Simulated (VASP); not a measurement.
**MoSeS: single point with PBEsol+D4**

Sheet: MoSeS, a sheet with vacuum.

```
S Mo Se
1.0
     3.18543    0.00000    0.00000
    -1.59271    2.75866    0.00000
     0.00000    0.00000   30.20000
S Mo Se
1 1 1
Cartesian
  1.5927 0.9196 6.9908
  0.0000 1.8391 8.5189
  1.5927 0.9196 10.2203
```

The cell was built by a generator and needn't be a form met in nature.

```json
{
 "Program": "VASP 6.6.1",
 "Task": "single point",
 "Functional": "PBEsol",
 "Dispersion": "D4",
 "Potentials or basis": "VASP PAW PBE potentials, release 64 (S, Mo_sv, Se)",
 "Cutoff": "520 eV",
 "k mesh": "12 × 12 × 1",
 "Occupations": "gaussian, width 0.03 eV",
 "Spin": "no spin polarisation",
 "Dipole correction": "yes",
 "Further INCAR settings": "ALGO = Normal; EDIFF = 1e-07; NBANDS = 20"
}
```

The largest force is 0.044 eV/Å and the band gap on the k mesh is 1.73 eV, indirect (least direct gap 1.76 eV). The dispersion energy per atom is -0.180 eV. The ionisation potential of the upper face is 5.30 eV.

Forces in eV/Å, atoms in the order of the input:
```
S    0.000  0.000  0.001
Mo   0.000  0.000 -0.044
Se   0.000  0.000  0.043
```

Levels at points of the mesh, in eV from the valence-band top:
```tsv
k point	band 9	band 10	band 11	band 12	band 13	band 14	band 15	band 16	band 17	band 18
(0.00, 0.00, 0.00)	-2.44	-2.05	-1.12	-1.12	-0.14	3.00	3.00	3.38	3.38	4.85
(0.50, 0.00, 0.00)	-4.02	-3.00	-1.98	-0.67	-0.62	2.30	2.69	3.82	4.40	5.92
```

Wall time 2.1 min on 1 thread of Intel(R) Xeon(R) Platinum 8488C (Sapphire Rapids), on a shared host, peak memory 0.43 GiB.

Caveat: the PAW data sets were made with another functional, which shifts forces and pressure a little.
